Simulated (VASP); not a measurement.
The cell holds one MoSe₂ (2H layered) monolayer, with vacuum along c. Ionisation potential and electron affinity count from the cell's own band edges, surface states included. HSE06 is taken at the same geometry.

```
MoSe2
1.0
    3.31975     0.00000     0.00000
   -1.65987     2.87499     0.00000
    0.00000     0.00000    22.09874
Mo Se
1 2
Direct
  0.66667   0.33333   0.50000
  0.33333   0.66667   0.57557
  0.33333   0.66667   0.42443
```

Calculation: PBE GGA, VASP's PBE PAW potentials (set 64) (plane waves; VASP). Numerical set-up: 400 eV cut-off, 12×12×1 Γ-centred mesh, Gaussian smearing of 0.050 eV, potentials Mo_sv Se.

Task: Predict its energy to cut it from the bulk, per area, ionisation potential, electron affinity, ionisation potential (HSE06), electron affinity (HSE06), band gap (on the k-mesh), HSE06 gap on the mesh.

Result: 
```json
{
 "energy_to_cut_it_from_the_bulk_per_area": "0.2 meV/Å²",
 "ionisation_potential": "5.32 eV",
 "electron_affinity": "3.87 eV",
 "ionisation potential (HSE06)": "5.76 eV",
 "electron affinity (HSE06)": "3.79 eV",
 "band gap (on the k-mesh)": "1.45 eV",
 "HSE06 gap on the mesh": "1.96 eV"
}
```

The cell is a sheet with vacuum, built from MoSe2 (2H layered).
